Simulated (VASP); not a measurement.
# NaGeBr3 (Pm-3m) in VASP: single point with PBE+D3(BJ)

Aim: the single point of NaGeBr3 with PBE+D3(BJ).

Everything below comes from runs of VASP 6.6.1. Logs are shortened: lines on timing, memory, paths and dates and some standing lists are left out, and cuts for length are marked.

### Step 1. The cell of the first run

Symmetry: Pm-3m, No. 221, cubic system. The conventional cell has a = 5.395 Å, b = 5.395 Å, c = 5.395 Å, α = 90.00°, β = 90.00°, γ = 90.00°. Within 5.0 Å of Na (site symmetry m-3m) lie 12 Br at 3.81 Å and 8 Ge at 4.67 Å. Ge (site symmetry m-3m) has 6 Br at 2.70 Å within 3.6 Å. Within 3.6 Å of Br (site symmetry 4/mmm) lie 2 Ge at 2.70 Å.

### Step 2. Single point, PBE+D3(BJ)

INCAR reads:

```
SYSTEM = NaGeBr3
  ALGO = Normal
  EDIFF = 1E-6
  ENCUT = 500
  GGA = PE
  GGA_COMPAT = .FALSE.
  ISIF = 2
  ISMEAR = 0
  IVDW = 12
  LASPH = .TRUE.
  LCHARG = .FALSE.
  LREAL = .FALSE.
  LWAVE = .FALSE.
  NBANDS = 29
  NELM = 120
  PREC = Accurate
  SIGMA = 0.05
```

KPOINTS reads:

```
k-points
0
G
  4 4 4
  0 0 0
```

POSCAR reads:

```
NaGeBr3
1.0
    5.3949513932      0.0000000000      0.0000000000
    0.0000000000      5.3949513932      0.0000000000
    0.0000000000      0.0000000000      5.3949513932
Na Ge Br
1 1 3
Direct
    0.0000000000      0.0000000000      0.0000000000
    0.5000000000      0.5000000000      0.5000000000
    0.5000000000      0.5000000000      0.0000000000
    0.5000000000      0.0000000000      0.5000000000
    0.0000000000      0.5000000000      0.5000000000
```

Potentials or basis: VASP PAW PBE potentials, release 64 (Na_pv, Ge_d, Br).

The run is started by

```bash
cat potpaw_PBE.64/Na_pv/POTCAR potpaw_PBE.64/Ge_d/POTCAR potpaw_PBE.64/Br/POTCAR > POTCAR
mpirun -np 1 vasp_std > vasp.out
```

OUTCAR:

```text
SYSTEM = NaGeBr3
   EDIFF = 1E-6
   ENCUT = 500
   GGA = PE
   ISIF = 2
   ISMEAR = 0
   IVDW = 12
   LASPH = .TRUE.
   LREAL = .FALSE.
   NELM = 120
   PREC = Accurate
 IVDW          = 12

 ion  position               nearest neighbor table
   1  0.000  0.000  0.000-
   2  0.500  0.500  0.500-   3 2.70   4 2.70   5 2.70   3 2.70   4 2.70   5 2.70
   3  0.500  0.500  0.000-   2 2.70   2 2.70
   4  0.500  0.000  0.500-   2 2.70   2 2.70
   5  0.000  0.500  0.500-   2 2.70   2 2.70

  LATTYP: Found a simple cubic cell.
 ALAT       =     5.3949513932

  Lattice vectors:

 A1 = (   5.3949513932,   0.0000000000,   0.0000000000)
 A2 = (   0.0000000000,   5.3949513932,   0.0000000000)
 A3 = (   0.0000000000,   0.0000000000,   5.3949513932)

Analysis of symmetry for initial positions (statically):
=====================================================================
 Subroutine PRICEL returns:
 Original cell was already a primitive cell.

 Routine SETGRP: Setting up the symmetry group for a
 simple cubic supercell.

 Subroutine GETGRP returns: Found 48 space group operations
 (whereof 48 operations were pure point group operations)
 out of a pool of 48 trial point group operations.

The static configuration has the point symmetry O_h .

Analysis of symmetry for dynamics (positions and initial velocities):
=====================================================================
 Subroutine PRICEL returns:
 Original cell was already a primitive cell.

 Routine SETGRP: Setting up the symmetry group for a
 simple cubic supercell.

 Subroutine GETGRP returns: Found 48 space group operations
 (whereof 48 operations were pure point group operations)
 out of a pool of 48 trial point group operations.

The dynamic configuration has the point symmetry O_h .

 Subroutine INISYM returns: Found 48 space group operations
 (whereof 48 operations are pure point group operations),
 and found     1 'primitive' translations

----------------------------------------------------------------------------------------

                                     Primitive cell

  volume of cell :     157.0228

  direct lattice vectors                    reciprocal lattice vectors
     5.394951393  0.000000000  0.000000000     0.185358482  0.000000000  0.000000000
     0.000000000  5.394951393  0.000000000     0.000000000  0.185358482  0.000000000
     0.000000000  0.000000000  5.394951393     0.000000000  0.000000000  0.185358482

  length of vectors
     5.394951393  5.394951393  5.394951393     0.185358482  0.185358482  0.185358482

  position of ions in fractional coordinates (direct lattice)
     0.000000000  0.000000000  0.000000000
     0.500000000  0.500000000  0.500000000
     0.500000000  0.500000000  0.000000000
     0.500000000  0.000000000  0.500000000
     0.000000000  0.500000000  0.500000000

  ion indices of the primitive-cell ions
   primitive index   ion index
                 1           1
                 2           2
                 3           3
                 4           4
                 5           5

----------------------------------------------------------------------------------------

 KPOINTS: k-points

Automatic generation of k-mesh.
 Grid dimensions read from file:
 generate k-points for:    4    4    4

 Generating k-lattice:

  Cartesian coordinates                     Fractional coordinates (reciprocal lattice)
     0.046339620  0.000000000  0.000000000     0.250000000  0.000000000  0.000000000
     0.000000000  0.046339620  0.000000000     0.000000000  0.250000000  0.000000000
     0.000000000  0.000000000  0.046339620     0.000000000  0.000000000  0.250000000

  Length of vectors
     0.046339620  0.046339620  0.046339620

  Shift w.r.t. Gamma in fractional coordinates (k-lattice)
     0.000000000  0.000000000  0.000000000

 Subroutine IBZKPT returns following result:
 ===========================================

 Found     10 irreducible k-points:

 Following reciprocal coordinates:
            Coordinates               Weight
  0.000000  0.000000  0.000000      1.000000
  0.250000  0.000000  0.000000      6.000000
  0.500000  0.000000  0.000000      3.000000
  0.250000  0.250000  0.000000     12.000000
  0.500000  0.250000  0.000000     12.000000
  0.500000  0.500000  0.000000      3.000000
  0.250000  0.250000  0.250000      8.000000
  0.500000  0.250000  0.250000     12.000000
  0.500000  0.500000  0.250000      6.000000
  0.500000  0.500000  0.500000      1.000000
   k-points           NKPTS =     10   k-points in BZ     NKDIM =     10   number of bands    NBANDS=     29
   number of dos      NEDOS =    301   number of ions     NIONS =      5
   total plane-waves  NPLWV =  64000
   dimension x,y,z NGX =    40 NGY =   40 NGZ =   40
   dimension x,y,z NGXF=    80 NGYF=   80 NGZF=   80
   ions per type =               1   1   3
   NGX,Y,Z   is equivalent  to a cutoff of  12.33, 12.33, 12.33 a.u.
   NGXF,Y,Z  is equivalent  to a cutoff of  24.65, 24.65, 24.65 a.u.
 SYSTEM =  NaGeBr3
   PREC   = accura    normal or accurate (medium, high low for compatibility)
   ISTART =      0    job   : 0-new  1-cont  2-samecut
   ICHARG =      2    charge: 1-file 2-atom 10-const
   ISPIN  =      1    spin polarized calculation?
   LNONCOLLINEAR =      F non collinear calculations
   LSORBIT =      F    spin-orbit coupling
   LASPH  =      T    aspherical Exc in radial PAW
   ENCUT  =  500.0 eV  36.75 Ry    6.06 a.u.   9.84  9.84  9.84*2*pi/ulx,y,z
   NELM   =    120;   NELMIN=  2; NELMDL= -5     # of ELM steps
   EDIFF  = 0.1E-05   stopping-criterion for ELM
   LREAL  =      F    real-space projection
   EDIFFG = 0.1E-04   stopping-criterion for IOM
   NSW    =      0    number of steps for IOM
   IBRION =     -1    ionic relax: 0-MD 1-quasi-New 2-CG
   NFREE  =      0    steps in history (QN), initial steepest desc. (CG)
   ISIF   =      2    stress and relaxation
   ISYM   =      2    0-nonsym 1-usesym 2-fastsym
   POTIM  = 0.5000    time-step for ionic-motion
   TEBEG  =    0.0;   TEEND  =   0.0 temperature during run
   PSTRESS=    0.0 pullay stress
   NELECT =      42.0000    total number of electrons
   NUPDOWN=      -1.0000    fix difference up-down
   EMIN   =  10.00;   EMAX   =-10.00  energy-range for DOS
   EFERMI =   0.00;   METHOD = LEGACY
   ISMEAR =     0;   SIGMA  =   0.05  broadening in eV -4-tet -1-fermi 0-gaus
   EFERMI_NEDOS =   21; number of points for ismear=-14 and -15
   IALGO  =     38    algorithm
   IMIX   =      4    mixing-type and parameters
     AMIX     =   0.40;   BMIX     =  1.00
     AMIX_MAG =   1.60;   BMIX_MAG =  1.00
  volume/ion in A,a.u.               =      31.40       211.93
  Fermi-wavevector in a.u.,A,eV,Ry     =   1.054801  1.993284 15.137902  1.112604
  Thomas-Fermi vector in A             =   2.189975
   LORBIT       =      0    0 simple, 1 ext, 2 COOP (PROOUT), +10 PAW based schemes
   GGA     = PE    functional components
   LHFCALC =     F    Hartree Fock is set to
   AEXX    =    0.0000 exact exchange contribution
   IVDW    =    12    specifies the selected vdW correction
   LEPSILON=     F    determine dielectric tensor
   LRPA    =     F    only Hartree local field effects (RPA)
 non-spin polarized calculation
 Gauss-broadening in eV      SIGMA  =   0.05
  energy-cutoff  :      500.00
  volume of cell :      157.02
 maximum number of plane-waves:      4032
 NGX is ok and might be reduce to    40
   NGX = 19   NGY = 19   NGZ = 19

 number of electron      41.9999931 magnetization

 Free energy of the ion-electron system (eV)
  ---------------------------------------------------
  ext. energy  EPLUGINS =         0.00000000
  ---------------------------------------------------
  free energy    TOTEN  =       -14.84442014 eV

  energy without entropy =      -14.84436969  energy(sigma->0) =      -14.84439491

 E-fermi :   2.4074     XC(G=0):  -7.7861

 val. band max:        2.3219766372   @ k =   0.5000   0.5000   0.5000
 cond. band min:       2.5062031439   @ k =   0.5000   0.5000   0.5000
 fundamental gap:      0.1842265067
 Fermi energy:         2.4074370687

 k-point     1 :       0.0000    0.0000    0.0000
  band No.  band energies     occupation
      1     -23.6440      2.00000
      2     -23.6440      2.00000
      3     -23.6440      2.00000
      4     -23.4062      2.00000
      5     -23.4062      2.00000
      6     -23.3895      2.00000
[... 21 lines left out ...]
     28       7.7658      0.00000
     29       7.7658      0.00000

 k-point     2 :       0.2500    0.0000    0.0000
  band No.  band energies     occupation
      1     -23.6441      2.00000
      2     -23.6440      2.00000
      3     -23.6440      2.00000
      4     -23.4063      2.00000
      5     -23.4053      2.00000
      6     -23.3895      2.00000
[... 21 lines left out ...]
     28       7.7297      0.00000
     29       7.9546      0.00000

 k-point     3 :       0.5000    0.0000    0.0000
  band No.  band energies     occupation
      1     -23.6442      2.00000
      2     -23.6440      2.00000
      3     -23.6440      2.00000
      4     -23.4063      2.00000
      5     -23.4044      2.00000
      6     -23.3896      2.00000
[... 21 lines left out ...]
     28       7.6362      0.00000
     29       7.6362      0.00000

 k-point     4 :       0.2500    0.2500    0.0000
  band No.  band energies     occupation
      1     -23.6442      2.00000
      2     -23.6441      2.00000
      3     -23.6441      2.00000
      4     -23.4058      2.00000
      5     -23.4049      2.00000
      6     -23.3896      2.00000
[... 21 lines left out ...]
     28       7.6419      0.00000
     29       7.9413      0.00000

 k-point     5 :       0.5000    0.2500    0.0000
  band No.  band energies     occupation
      1     -23.6442      2.00000
      2     -23.6441      2.00000
      3     -23.6440      2.00000
      4     -23.4057      2.00000
      5     -23.4040      2.00000
      6     -23.3896      2.00000
[... 21 lines left out ...]
     28       7.2197      0.00000
     29       8.5955      0.00000

 k-point     6 :       0.5000    0.5000    0.0000
  band No.  band energies     occupation
      1     -23.6442      2.00000
      2     -23.6442      2.00000
      3     -23.6440      2.00000
      4     -23.4053      2.00000
      5     -23.4035      2.00000
      6     -23.3897      2.00000
[... 21 lines left out ...]
     28       6.9448      0.00000
     29       9.6464      0.00000

 k-point     7 :       0.2500    0.2500    0.2500
  band No.  band energies     occupation
      1     -23.6441      2.00000
      2     -23.6441      2.00000
      3     -23.6441      2.00000
      4     -23.4049      2.00000
      5     -23.4049      2.00000
      6     -23.3896      2.00000
[... 21 lines left out ...]
     28       7.4900      0.00000
     29       8.5164      0.00000

 k-point     8 :       0.5000    0.2500    0.2500
  band No.  band energies     occupation
      1     -23.6442      2.00000
      2     -23.6441      2.00000
      3     -23.6441      2.00000
      4     -23.4048      2.00000
      5     -23.4039      2.00000
      6     -23.3896      2.00000
[... 21 lines left out ...]
     28       8.1631      0.00000
     29       9.2190      0.00000

 k-point     9 :       0.5000    0.5000    0.2500
  band No.  band energies     occupation
      1     -23.6442      2.00000
      2     -23.6442      2.00000
      3     -23.6441      2.00000
      4     -23.4044      2.00000
      5     -23.4034      2.00000
      6     -23.3897      2.00000
[... 21 lines left out ...]
     28       7.8541      0.00000
     29       9.2326      0.00000

 k-point    10 :       0.5000    0.5000    0.5000
  band No.  band energies     occupation
      1     -23.6442      2.00000
      2     -23.6442      2.00000
      3     -23.6442      2.00000
      4     -23.4035      2.00000
      5     -23.4035      2.00000
      6     -23.3897      2.00000
[... 21 lines left out ...]
     28       8.5287      0.00000
     29       8.7554      0.00000

------------------------ aborting loop because EDIFF is reached ----------------------------------------

 Edisp (eV)   -1.05014

 E8    (eV) :    -0.4469

  FORCE on cell =-STRESS in cart. coord.  units (eV):
  Direction    XX          YY          ZZ          XY          YZ          ZX
  --------------------------------------------------------------------------------------
  -------------------------------------------------------------------------------------
  Total       0.74228     0.74228     0.74228     0.00000     0.00000     0.00000
  in kB       7.57383     7.57383     7.57383     0.00000     0.00000     0.00000
  external pressure =        7.57 kB  Pullay stress =        0.00 kB

 VOLUME and BASIS-vectors are now :
 -----------------------------------------------------------------------------
  energy-cutoff  :      500.00
  volume of cell :      157.02
      direct lattice vectors                 reciprocal lattice vectors
     5.394951393  0.000000000  0.000000000     0.185358482  0.000000000  0.000000000
     0.000000000  5.394951393  0.000000000     0.000000000  0.185358482  0.000000000
     0.000000000  0.000000000  5.394951393     0.000000000  0.000000000  0.185358482

 POSITION                                       TOTAL-FORCE (eV/Angst)
 -----------------------------------------------------------------------------------
      0.00000      0.00000      0.00000         0.000000      0.000000      0.000000
      2.69748      2.69748      2.69748         0.000000      0.000000      0.000000
      2.69748      2.69748      0.00000         0.000000      0.000000      0.000000
      2.69748      0.00000      2.69748         0.000000      0.000000      0.000000
      0.00000      2.69748      2.69748         0.000000      0.000000      0.000000
 -----------------------------------------------------------------------------------
    total drift:                               -0.000000      0.000000     -0.000000

  FREE ENERGIE OF THE ION-ELECTRON SYSTEM (eV)
  ---------------------------------------------------
  free  energy   TOTEN  =       -15.8945603320 eV

  energy  without entropy=      -15.8945098770  energy(sigma->0) =      -15.89453510
```

Wall time 44 s (1 thread of Intel Xeon 8481C, shared host); peak memory 0.26 GiB.

What came out:

* Free energy: -15.8946 eV
* Pressure: 0.8 GPa
* Band gap on the k mesh: 0.18 eV
* Dispersion energy per atom: -0.210 eV

A k mesh can miss the band edges.
